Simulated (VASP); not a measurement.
Here is the system:

```
Mn3PtN
1.0
    3.73208     0.00000     0.00000
    0.00000     3.73208     0.00000
    0.00000     0.00000     3.73208
Mn Pt N
3 1 1
Direct
  0.00000   0.50000   0.50000
  0.50000   0.00000   0.50000
  0.50000   0.50000   0.00000
  0.00000   0.00000   0.00000
  0.50000   0.50000   0.50000
```

These are PBEsol GGA, VASP's PBE PAW potentials (set 64) (plane waves; VASP) values and carry that method's errors. Numerical set-up: 520 eV cut-off, 9×9×9 Γ-centred mesh, tetrahedra with Blöchl corrections, potentials Mn_pv Pt N.

The cores are frozen, which limits the accuracy of field gradients.

**Question.** Give the principal components of the electric field gradient (V/Å²) and the asymmetry η at each nucleus.

**Answer.** 
```
atom   Vxx   Vyy    Vzz     η
----  ----  ----  -----  ----
Mn1   24.0  24.0  -48.0  0.00
Mn2   24.0  24.0  -48.0  0.00
Mn3   24.0  24.0  -48.0  0.00
Pt4    0.0   0.0    0.0     -
N5     0.0   0.0    0.0     -
```

The structure comes from a computed database's Mn3PtN entry (Pm-3m); how it stands against other phases isn't given here. It was relaxed first, which changed the volume by -17 %. The run is not spin-polarised, so no magnetic state was tried.
